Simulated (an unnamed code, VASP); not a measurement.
# Cu (generalised stacking fault on (111) of Cu): VASP beside the unnamed code

One calculation is typed for both programs; each brings its own data sets. How far apart do they land? The cell is taken from a series of runs on this material, whose earlier steps may have relaxed, scaled, displaced or heated it; both programs get it as it stands.

Main program and level: unnamed code; plane waves, with VASP 6.6.1 beside it; r2SCAN.

## (1) Starting point

The cell holds 12 atoms: 12 Cu. Cell: a = 2.570 Å, b = 2.570 Å, c = 25.184 Å, α = 90.0°, β = 90.0°, γ = 120.0°. It derives from Cu. 48 atoms of Cu, stacked on (1 1 1); one fault a cell: the periodic image above is shifted rigidly by 0.000 A along the in-plane vector of length 4.452 A (<112> type); atoms relaxed along the normal alone with the MACE-MP-0b2 potential. Lattice constants are starting values near those of PBE. Folded to one surface cell (a quarter of the atoms). The structure's axis is c.

## (2) the unnamed code: single point, r2SCAN

The unnamed code runs on its default PAW (the set named soft_2) files.

With cell and atoms fixed, the geometry can't cause a difference; cores, projectors, grids and the points listed under the comparison can.

The input, input.yaml:

```yaml
crystal:
  lattice:
    - [2.57034, 0.0, 0.0]
    - [-1.28516, 2.22598, 0.0]
    - [0.0, 0.0, 25.18402]
  atoms:
    - { symbol: Cu, position: [0.0, 0.0, 0.19854] }
    - { symbol: Cu, position: [0.33334, 0.66666, 0.28187] }
    - { symbol: Cu, position: [0.66666, 0.33334, 0.36521] }
    - { symbol: Cu, position: [0.0, 0.0, 0.44854] }
    - { symbol: Cu, position: [0.33334, 0.66666, 0.53187] }
    - { symbol: Cu, position: [0.66666, 0.33334, 0.61521] }
    - { symbol: Cu, position: [0.0, 0.0, 0.69854] }
    - { symbol: Cu, position: [0.33334, 0.66666, 0.78187] }
    - { symbol: Cu, position: [0.66666, 0.33334, 0.86521] }
    - { symbol: Cu, position: [0.0, 0.0, 0.94854] }
    - { symbol: Cu, position: [0.33334, 0.66666, 0.03187] }
    - { symbol: Cu, position: [0.66666, 0.33334, 0.11521] }
kpoints:
  mp_grid: { grid: [12, 12, 1] }
hamiltonian:
  xc: r2scan
scf:
  occupations: { method: fermi_dirac, width: 0.1 }
output:
  forces: true
```

Run with:

```
$ dft run input.yaml --threads 5 --pin off --max-ram 76800MiB --backend cuda --events-out ev --progress --plain --runs-dir out
```

Numbers of over 12 decimals in the logs are rounded to 6 here.

Log:

```text
Warning: at least one further symmetry operation maps every atom of the structure, as the run holds it, onto an atom to within 1.63e-5 (fractional), and is not used: to satisfy it, and what else the atoms miss by up to 2.00e-5, twice crystal.symmetry.tolerance (1.0e-5), an atom would have to move by the tolerance or more, and atoms are only ever moved by less. The run uses 16 unitary operations. The run imposes no operation that its atoms and lattice do not hold. Figures that only the operations left out would make equal are not made equal, and some can differ by far more than the structure misses those operations by: [rest of the remark cut]
Engine: dft, x86_64-unknown-linux-gnu
Pseudopotentials: kind: paw
Pseudopotential: Cu, paw, valence charge 19, recommended cutoff 500 eV (meta_gga), Cu.paw
Functional definition: r2SCAN
  parameter k0 = 0.174
  parameter k1 = 0.065
  parameter a1 = 4.9479
  exchange = r2scan_x(k0 = k0, k1 = k1, a1 = a1)
  correlation = r2scan_c
device memory: the entry about to start is reckoned to put 6.3 GiB on a device that reports 62.3 GiB free
GPU FFT provider: cuFFT
GPU libraries: cuBLAS 13.8.2, cuFFT 12.4.0, cuSOLVER 12.3.4
Crystal: 12 atoms, lattice volume = 144.091 Å³
Basis set: ecut = 500 eV, 3679 PW (Γ), exchange–correlation on 80×80×768 points (64 copies of the dense FFT grid, shifted against one another)
Bands: 127, of which v1, the nominal top of the filled ones, is band 114 counted from 1 (113 counted from 0)
Symmetry: 16 space group operations
k-points: 43 of 144
Non-local potential: Cu, projectors of the file, l = 0: 3, l = 1: 2, l = 2: 3, l = 3: 1
PAW form: soft (Blöchl's): semilocal exchange-correlation on the pseudo side does not see the compensation charge
PAW frozen core: Cu, regenerated for the run's functional (the file was generated under x = pbe(κ = 0.804, μ = 0.219515), c = pbe(β = 0.066725))
PAW one-centre angular grid: Cu, 590 points (default); XC on 160 Gauss nodes
Initial density: superposition of atomic densities (neutral atoms: chi_scale 0, normalization atom), corrected by the library's trained network
Initial wavefunctions: pseudopotential atomic-orbital guess
GPU buffer pool allocated for 76800 grid points (all kernels)
GPU transforms: local potential and band sums: pruned to the plane-wave sphere, on 20×20×192
Functional: x = r2scan, c = r2scan; τ floored in thin density (d = 2e-4 eV/Å³)
SCF iter   1: F=—  HF=-79574.959011 eV  |F-HF|=—  |Δ(HF+E_count)|=         —  Δρ=3.99e-2  dr2=1.26e0  dr2_τ=1.06e-2  ethr=1.77e-3  ⟨swp⟩=3.9  Hψ=15793  notcnv=0  defer=52
preconditioner: auto → Kerker (q_TF=auto, 2.945 Å⁻¹)  [metal: Δε(μ)=0.115 eV  Ē_g=8.153 eV  σ=0.100 eV  W_gap=0.26  n_scr=64 (ndim 8)  ℏωp=35.5 eV  f_vac=0.000  D(μ)=4.25/eV (n_scr^D=18)]
SCF iter   2: F=—  HF=-79574.828843 eV  |F-HF|=—  |Δ(HF+E_count)|=   1.30e-1  Δρ=1.20e-2  dr2=7.53e-2  dr2_τ=1.45e-2  ethr=5.52e-4  ⟨swp⟩=2.0  Hψ=9649  notcnv=0  defer=127
SCF iter   3: F=—  HF=-79574.753383 eV  |F-HF|=—  |Δ(HF+E_count)|=   7.55e-2  Δρ=9.07e-3  dr2=7.94e-2  dr2_τ=5.12e-4  ethr=3.30e-5  ⟨swp⟩=2.0  Hψ=10668  notcnv=0  defer=127
SCF iter   4: F=—  HF=-79574.732611 eV  |F-HF|=—  |Δ(HF+E_count)|=   2.08e-2  Δρ=1.44e-3  dr2=2.55e-3  dr2_τ=1.42e-4  ethr=3.30e-5  ⟨swp⟩=1.4  Hψ=6512  notcnv=0  defer=127
SCF iter   5: F=—  HF=-79574.735849 eV  |F-HF|=—  |Δ(HF+E_count)|=   3.24e-3  Δρ=4.79e-4  dr2=3.01e-4  dr2_τ=6.49e-6  ethr=1.12e-6  ⟨swp⟩=2.0  Hψ=8104  notcnv=0  defer=127
SCF iter   6: F=—  HF=-79574.733122 eV  |F-HF|=—  |Δ(HF+E_count)|=   2.73e-3  Δρ=9.57e-5  dr2=1.25e-5  dr2_τ=1.25e-7  ethr=1.32e-7  ⟨swp⟩=2.0  Hψ=8067  notcnv=0  defer=127
SCF iter   7: F=—  HF=-79574.735081 eV  |F-HF|=—  |Δ(HF+E_count)|=   1.96e-3  Δρ=1.55e-4  dr2=2.42e-5  dr2_τ=1.11e-7  ethr=5.49e-9  ⟨swp⟩=2.0  Hψ=8203  notcnv=0  defer=127
SCF iter   8: F=—  HF=-79574.735078 eV  |F-HF|=—  |Δ(HF+E_count)|=   3.33e-6  Δρ=3.38e-5  dr2=1.08e-6  dr2_τ=7.85e-9  ethr=5.49e-9  ⟨swp⟩=2.0  Hψ=8062  notcnv=0  defer=127
SCF iter   9: F=-79574.735078 eV  HF=-79574.735078 eV  |F-HF|=3.08e-8  |Δ(HF+E_count)|=   2.42e-7  Δρ=8.50e-6  dr2=6.75e-8  dr2_τ=2.85e-10  ethr=4.39e-11  ⟨swp⟩=2.5  Hψ=19027  notcnv=0
SCF 1 converged in 9 iterations: F = -79574.735078 eV  dr2 = 6.75e-8
  greatest PAW one-centre occupation: 1.000 electrons in one spin orbital (limit 2), on the Cu atom at site 11 (counted from 0), in its partial waves of l = 0
SCF converged after 9 iterations
Free energy (F): -79574.735078 eV
Harris-Foulkes:  -79574.735078 eV  (|F-HF|=3.08e-8)
Internal energy: -79574.594391 eV  (E = F + TS)
E sigma→0 (E₀):  -79574.664735 eV
Entropy (-TS):   -0.140686 eV (-11.724 meV/atom)
Fermi energy:    16.141662 eV
--- Per-component energies (eV) ---
  E_band       = -4705.322383
  E_kinetic    = 3592.840201
  E_local      = -49097.055130  (includes V_loc(G=0)·N_el)
  E_nonlocal   = 4749.781676
  E_hartree    = 21668.751110
  E_xc         = -1001.780875
  E_vxc        = -1490.184483  (∫ρ·V_xc dr)
  E_paw        = -20143.795231  (= ΣΔE_a)
  E_vpaw       = -5905.472510  (= ΣTr[D̂ρ^β])
  E_aug_tail   = 0.001698  (compensation charges beyond the density's cutoff)
  E_vtau       = 107.191088  (kinetic-family band-sum trace: ∫τ·v_τ [+ j·A + Jᵃ·Aᵃ] dr)
  E_ewald      = -39339.724545
  E_core_change = -3.613296  (= ΣΔE_core)
  E_smearing   = -0.140686  (= −TS)
  E_closure    = -0.000000  (closes the sum)
  Σ components = -79574.735078   (vs F -79574.735078, Δ=0.00e0)
--- Forces (eV/Å), atoms counted from 1 ---
  atom   1  Cu     0.00000000     0.00000000     0.00000000
  atom   2  Cu    -0.00005516     0.00003185     0.00080287
  atom   3  Cu     0.00005516    -0.00003185    -0.00080287
  atom   4  Cu     0.00000000     0.00000000     0.00000000
  atom   5  Cu    -0.00005516     0.00003185     0.00080287
  atom   6  Cu     0.00005516    -0.00003185    -0.00080287
  atom   7  Cu     0.00000000     0.00000000    -0.00000000
  atom   8  Cu    -0.00005516     0.00003185     0.00080287
  atom   9  Cu     0.00005516    -0.00003185    -0.00080287
  atom  10  Cu     0.00000000     0.00000000     0.00000000
  atom  11  Cu    -0.00005516     0.00003185     0.00080287
  atom  12  Cu     0.00005516    -0.00003185    -0.00080287
  max |Σ_I F_I| component: 2.17e-19 eV/Å
```

Elapsed: 4.9 s, on 1 × NVIDIA H100 80GB HBM3 with 5 threads of AMD EPYC 7R13 (Zen 3), shared host; peak memory 1 GiB.

Reading the cycles: dr2 is the Hartree energy of the density residual (eV), the measure of convergence; HF is the Harris–Foulkes estimate of the energy, which meets the free energy F at convergence.

## (3) VASP: single point, r2SCAN

The same cell, functional, mesh and smearing now go to VASP, with its own data sets.

Lines of VASP's logs that name or quote its potential files are left out.

The input, INCAR:

```
SYSTEM = Cu
PREC = Accurate
ENCUT = 580
EDIFF = 1E-06
NELM = 120
ISMEAR = -1
SIGMA = 0.1
LREAL = .FALSE.
ALGO = Normal
METAGGA = R2SCAN
LASPH = .TRUE.
NBANDS = 81
LORBIT = 11
LWAVE = .FALSE.
LCHARG = .FALSE.
ISIF = 2
GGA_COMPAT = .FALSE.
LMIXTAU = .TRUE.
KPAR = 2
```

The input, POSCAR:

```
Cu
1.0
    2.5703400000      0.0000000000      0.0000000000
   -1.2851600000      2.2259800000      0.0000000000
    0.0000000000      0.0000000000     25.1840200000
Cu
12
Direct
    0.0000000000      1.0000000000      0.1985400000
    0.3333333333      0.6666666667      0.2818733333
    0.6666666667      0.3333333333      0.3652066667
    0.0000000000      1.0000000000      0.4485400000
    0.3333333333      0.6666666667      0.5318733333
    0.6666666667      0.3333333333      0.6152066667
    0.0000000000      1.0000000000      0.6985400000
    0.3333333333      0.6666666667      0.7818733333
    0.6666666667      0.3333333333      0.8652066667
    0.0000000000      1.0000000000      0.9485400000
    0.3333333333      0.6666666667      0.0318733333
    0.6666666667      0.3333333333      0.1152066667
```

The input, KPOINTS:

```
Automatic mesh
0
Gamma
12 12 1
0 0 0
```

Potentials, in the order of the species: Cu (PBE family, release 64).

Run with:

```
$ mpirun -np 2 vasp_std
```

Log:

```text
[banner, memory and clock lines left out]
running    2 mpi-ranks, on    1 nodes
 distrk:  each k-point on    1 cores,    2 groups
 distr:  one band on    1 cores,    1 groups

 POSCAR found type information on POSCAR Cu
 POSCAR found :  1 types and      12 ions
|                                                                             |
|               ----> ADVICE to this user running VASP <----                  |
|                                                                             |
|     You enforced a specific xc type in the INCAR file but a different       |
|     [... a line on the potential file left out ...]
|     I HOPE YOU KNOW WHAT YOU ARE DOING!                                     |
|                                                                             |

 LDA part: xc-table for (None), standard interpolation
 POSCAR, INCAR and KPOINTS ok, starting setup
 FFT: planning ... GRIDC
 FFT: planning ... GRID_SOFT
 FFT: planning ... GRID
 WAVECAR not read
 entering main loop
       N       E                     dE             d eps       ncg     rms          rms(c)
DAV:   1     0.131973307277E+04    0.13197E+04   -0.59820E+04  3078   0.326E+03
DAV:   2     0.969908968689E+02   -0.12227E+04   -0.11825E+04  3078   0.612E+02
DAV:   3    -0.145320005146E+03   -0.24231E+03   -0.22494E+03  3086   0.295E+02
DAV:   4    -0.160375367418E+03   -0.15055E+02   -0.14704E+02  3378   0.101E+02
DAV:   5    -0.160646421711E+03   -0.27105E+00   -0.27074E+00  3536   0.156E+01    0.270E+01
DAV:   6    -0.147460766380E+03    0.13186E+02   -0.13030E+02  3443   0.145E+02    0.145E+01
DAV:   7    -0.142593094731E+03    0.48677E+01   -0.22196E+01  3540   0.586E+01    0.128E+00
DAV:   8    -0.138092610142E+03    0.45005E+01   -0.64483E-01  4098   0.570E+00    0.129E+00
DAV:   9    -0.136590556103E+03    0.15021E+01   -0.13090E-01  3360   0.451E+00    0.444E-02
DAV:  10    -0.134660150384E+03    0.19304E+01   -0.63600E-02  3786   0.272E+00    0.287E-01
DAV:  11    -0.132493900328E+03    0.21663E+01   -0.43853E-02  3678   0.173E+00    0.262E-02
DAV:  12    -0.131878740504E+03    0.61516E+00   -0.32304E-02  4054   0.151E+00    0.109E-01
DAV:  13    -0.129210227985E+03    0.26685E+01   -0.43426E-01  3380   0.406E+00    0.288E-01
DAV:  14    -0.128985097687E+03    0.22513E+00   -0.33390E-02  3578   0.121E+00    0.205E-01
[...]
DAV:  34    -0.129831025733E+03    0.65059E-05   -0.23732E-06  2209   0.124E-02    0.715E-03
DAV:  35    -0.129831016075E+03    0.96582E-05   -0.11651E-06  1811   0.646E-03    0.513E-03
DAV:  36    -0.129831006678E+03    0.93968E-05   -0.20645E-06  2255   0.794E-03    0.296E-03
DAV:  37    -0.129830998036E+03    0.86424E-05   -0.10543E-06  1916   0.616E-03    0.216E-03
DAV:  38    -0.129830995158E+03    0.28774E-05   -0.32831E-07  1635   0.467E-03    0.159E-03
DAV:  39    -0.129830997260E+03   -0.21018E-05   -0.99557E-08  1611   0.358E-03    0.980E-04
DAV:  40    -0.129830999401E+03   -0.21409E-05   -0.42400E-08  1611   0.175E-03    0.812E-04
DAV:  41    -0.129831000357E+03   -0.95609E-06   -0.21484E-08  1611   0.842E-04
   1 F= -.12983100E+03 E0= -.12976103E+03  d E =-.139935E+00
```

Hardware: 2 MPI ranks of AMD EPYC 9R14 (Zen 4), shared host.

From OUTCAR (step 3):

```text
ion  position               nearest neighbor table
   1  0.000  0.000  0.199-   2 2.57  12 2.57   2 2.57  12 2.57   2 2.57  12 2.57
   2  0.333  0.667  0.282-   1 2.57   3 2.57   1 2.57   3 2.57   1 2.57   3 2.57
   3  0.667  0.333  0.365-   4 2.57   2 2.57   4 2.57   2 2.57   4 2.57   2 2.57
   4  0.000  0.000  0.449-   5 2.57   3 2.57   5 2.57   3 2.57   5 2.57   3 2.57
   5  0.333  0.667  0.532-   4 2.57   6 2.57   4 2.57   6 2.57   4 2.57   6 2.57
   6  0.667  0.333  0.615-   7 2.57   5 2.57   7 2.57   5 2.57   7 2.57   5 2.57
   7  0.000  0.000  0.699-   8 2.57   6 2.57   8 2.57   6 2.57   8 2.57   6 2.57
   8  0.333  0.667  0.782-   7 2.57   9 2.57   7 2.57   9 2.57   7 2.57   9 2.57
   9  0.667  0.333  0.865-  10 2.57   8 2.57  10 2.57   8 2.57  10 2.57   8 2.57
  10  0.000  0.000  0.949-  11 2.57   9 2.57  11 2.57   9 2.57  11 2.57   9 2.57
  11  0.333  0.667  0.032-  10 2.57  12 2.57  10 2.57  12 2.57  10 2.57  12 2.57
  12  0.667  0.333  0.115-   1 2.57  11 2.57   1 2.57  11 2.57   1 2.57  11 2.57

  LATTYP: Found a hexagonal cell.
 ALAT       =     2.5703400000
 C/A-ratio  =     9.7979333473

 Subroutine GETGRP returns: Found 12 space group operations
 (whereof  6 operations were pure point group operations)

The static configuration has the point symmetry C_3v.
 The point group associated with its full space group is D_3d.

 Found     19 irreducible k-points:

   k-points           NKPTS =     19   k-points in BZ     NKDIM =     19   number of bands    NBANDS=     81

   dimension x,y,z NGX =    20 NGY =   20 NGZ =  200
   dimension x,y,z NGXF=    40 NGYF=   40 NGZF=  400

   ENCUT  =  580.0 eV  42.63 Ry    6.53 a.u.   5.05  5.05 49.45*2*pi/ulx,y,z

   NELECT =     132.0000    total number of electrons

 k-points in reciprocal lattice and weights: Automatic mesh
   0.00000000  0.00000000  0.00000000       0.007
   0.08333333 -0.00000000  0.00000000       0.042
   0.16666667  0.00000000  0.00000000       0.042
   0.25000000  0.00000000  0.00000000       0.042
   0.33333333  0.00000000  0.00000000       0.042
   0.41666667  0.00000000  0.00000000       0.042
   0.50000000  0.00000000  0.00000000       0.021
   0.08333333  0.08333333  0.00000000       0.042
   0.16666667  0.08333333  0.00000000       0.083
[...]
0.33333333  0.25000000  0.00000000       0.083
   0.33333333  0.33333333  0.00000000       0.014

 average (electrostatic) potential at core
       1 -69.4738       2 -69.4741       3 -69.4742       4 -69.4738       5 -69.4741
       6 -69.4742       7 -69.4738       8 -69.4741       9 -69.4742      10 -69.4738
      11 -69.4741      12 -69.4742

 E-fermi :   7.1239

 k-point     1 :       0.0000    0.0000    0.0000
  band No.  band energies     occupation
    ...
     68       5.3975      2.00000
     69       5.3975      2.00000
     70       5.4726      2.00000
     71       5.4726      2.00000
     72       6.2004      1.99980
     73      11.0795      0.00000
     74      12.7562      0.00000
     75      12.7562      0.00000
     76      16.0818      0.00000
     77      16.0819      0.00000
    ...

 k-point     2 :       0.0833   -0.0000    0.0000
  band No.  band energies     occupation
    ...
     68       5.4617      2.00000
     69       5.5579      2.00000
     70       6.1503      1.99988
     71       6.2254      1.99975
     72       7.0551      1.33071
     73      11.1442      0.00000
     74      12.8952      0.00000
     75      12.8991      0.00000
     76      16.2559      0.00000
     77      16.2604      0.00000
    ...

 k-point     3 :       0.1667    0.0000    0.0000
  band No.  band energies     occupation
    ...
     66       5.4950      2.00000
     67       5.5299      2.00000
     68       5.7912      2.00000
     69       6.1352      1.99990
     70       7.1130      1.05422
     71       7.2495      0.44334
     72       8.4136      0.00001
     73      11.3656      0.00000
     74      13.3357      0.00000
     75      13.3560      0.00000
    ...

  Total       -5.6231432     -5.6231446     -6.0163124     -0.0000253      0.0000000      0.0000000
  in kB      -62.5248763    -62.5248911    -66.8966042     -0.0002809      0.0000000      0.0000000
  external PRESSURE =     -63.9821238 kB  Pullay stress =       0.0000000 kB

  energy-cutoff  :      580.00
  volume of cell :      144.09
      direct lattice vectors                 reciprocal lattice vectors
     2.570340000  0.000000000  0.000000000     0.389053588  0.224618420  0.000000000
    -1.285160000  2.225980000  0.000000000     0.000000000  0.449240335  0.000000000
     0.000000000  0.000000000 25.184020000     0.000000000  0.000000000  0.039707719

 POSITION                                       TOTAL-FORCE (eV/Angst)
 -----------------------------------------------------------------------------------
      0.00000      0.00000      5.00004        -0.000000      0.000000      0.000000
      0.00001      1.48399      7.09870         0.000000      0.000000      0.000000
      1.28517      0.74199      9.19737         0.000000      0.000000     -0.000000
      0.00000      0.00000     11.29604         0.000000     -0.000000      0.000000
      0.00001      1.48399     13.39471         0.000000      0.000000     -0.000000
      1.28517      0.74199     15.49338        -0.000000     -0.000000     -0.000000
      0.00000      0.00000     17.59205         0.000000     -0.000000     -0.000000
      0.00001      1.48399     19.69071        -0.000000     -0.000000      0.000000
      1.28517      0.74199     21.78938         0.000000      0.000000     -0.000000
      0.00000      0.00000     23.88805        -0.000000     -0.000000      0.000000
      0.00001      1.48399      0.80270        -0.000000      0.000000      0.000000
      1.28517      0.74199      2.90137         0.000000      0.000000     -0.000000
 -----------------------------------------------------------------------------------
    total drift:                                0.000001      0.000000     -0.000194

  FREE ENERGIE OF THE ION-ELECTRON SYSTEM (eV)
  ---------------------------------------------------
  free  energy   TOTEN  =      -129.8310003572 eV

  energy  without entropy=     -129.6910656725  energy(sigma->0) =     -129.76103301

 total charge
# of ion       s       p       d       tot
------------------------------------------
    1        0.451   0.388   9.191  10.030
    2        0.451   0.388   9.191  10.030
    3        0.451   0.388   9.191  10.030
    4        0.451   0.388   9.191  10.030
    5        0.451   0.388   9.191  10.030
    6        0.451   0.388   9.191  10.030
    7        0.451   0.388   9.191  10.030
    8        0.451   0.388   9.191  10.030
    9        0.451   0.388   9.191  10.030
   10        0.451   0.388   9.191  10.030
   11        0.451   0.388   9.191  10.030
   12        0.451   0.388   9.191  10.030
--------------------------------------------------
tot          5.416   4.653 110.290 120.359

[... 3 further parts left out ...]
```

The run ends at a pressure of -6.40 GPa.

## (4) Differences

Known differences besides the potentials themselves: VASP keeps PBE cores, the unnamed code makes them for the functional; the data sets hold 228 valence electrons in the unnamed code (on its default PAW (the set named soft_2) files) and 132 in VASP; the cutoff is 500 eV in the unnamed code and 580 eV in VASP. Total energies have different zeros and are not compared.

The forces differ by 0.38 meV/Å r.m.s.; no other quantity is compared for this pair.

## (5) Results

```json
{"r.m.s. force difference (single point, r2SCAN)": "0.38 meV/Å"}
```

The r.m.s. force difference is 0.38 meV/Å (single point, r2SCAN), within the 12 meV/Å picked in this series as the mark of a large difference. The data sets hold unlike numbers of valence electrons (228 in the unnamed code and 132 in VASP), so part of the differences may come from the potentials. How closely two codes agree says nothing of how well the functional describes the real material.

[Lines on the potential files, build, host, timing and source positions are cut from VASP's logs without a mark.]

[Logs are printed without paths, hosts, clocks, repeated set-up lines and the standing remarks that a program may print on its own settings, such as how far it seeks lower states.]

[Hosts, paths, dates, database ids (printed as entryN), source tags and the programs' standing remarks are cut or masked in the printed files.]

[VASP runs that did not converge can be left out without a line of their own.]
